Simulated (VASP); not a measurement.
VASP runs on Bi$_{2}$Se$_{3}$ (space group R-3m) share one base input (HSE06 screened hybrid, plane waves, VASP's PBE PAW potentials (set 64)) and change the settings named in each case.

### POSCAR
```
Bi2Se3
1
    2.1401140000     1.2355950000    10.1877260000
   -2.1401140000     1.2355950000    10.1877260000
    0.0000000000    -2.4711910000    10.1877260000
Bi Se
2 3
Direct
  0.3984400000   0.3984400000   0.3984400000
  0.6015600000   0.6015600000   0.6015600000
  0.0000000000   0.0000000000   0.0000000000
  0.2157170000   0.2157170000   0.2157170000
  0.7842830000   0.7842830000   0.7842830000
```

### INCAR
```
! general
SYSTEM   = Bi2Se3
PREC     = Accurate
ENCUT    = 300
LREAL    = F
LASPH    = T
ISYM     = 3

! electronic loop
EDIFF    = 1E-6
NELM     = 100
ALGO     = Normal
LMAXMIX  = 4

! smearing
ISMEAR   = 0
SIGMA    = 0.05

! functional
GGA      = PE
LHFCALC  = T
AEXX     = 0.25
HFSCREEN = 0.2
PRECFOCK = Fast

! ions
ISIF     = 2

! output
LWAVE    = F
LCHARG   = F
```

### KPOINTS
```
Regular mesh
0
G
 3 3 3
0 0 0
```

POTCAR, in this order: Bi_d Se (PBE.64 set). Program: vasp_std.

```tsv
change	E(σ→0) (eV/atom)	pressure (GPa)	largest force (eV/Å)
base run	-4.8475	-5.10	0.977
AEXX removed, HFSCREEN removed, ISYM removed, LHFCALC removed, PRECFOCK removed	-4.0203	-3.22	0.598
HFRCUT = -1, HFSCREEN removed	-5.4482	?	?
KPOINTS 1×1×1 Γ-centred mesh	-1.7810	16.94	2.470
KPOINTS 2×2×2 Γ-centred mesh	-4.7342	-3.98	1.417
ENCUT = 210	-4.8152	-11.14	0.968
ENCUT = 180	-4.4888	-37.29	0.974
KPOINTS 1×1×1 Γ-centred mesh	-1.7810	16.94	2.470
EDIFF = 1E-03	-4.8475	-5.03	0.972
```

The 3×3×3 mesh is not converged: from 2×2×2 to 3×3×3 the largest force still falls from 1.417 to 0.977 eV/Å and the pressure moves from -3.98 to -5.10 GPa. Pressures and forces here hold for their own mesh and cutoff only.

Task: Complete the blanks, at the base run's mesh and cutoff.

Result: 
- HFRCUT = -1, HFSCREEN removed, pressure (GPa): -7.19
- HFRCUT = -1, HFSCREEN removed, largest force (eV/Å): 1.032

Energies of different potentials or functionals have different zeros.  Unless said otherwise, spin-orbit coupling is left out, though it shifts the bands of the heavy elements here.

Left out are runs that ran out of time, are held back, or changed the cell or the kind of run, fixed moments of cells without a moment, rows past the twelfth, gaps on odd meshes, pressures of charged cells and columns that move by less than the noise.

The structure comes from a computed database's Bi2Se3 entry; how it stands against other phases isn't given here. The cell was not relaxed at this level, forces remain on its atoms, its lattice was scaled by up to 2.5 %.
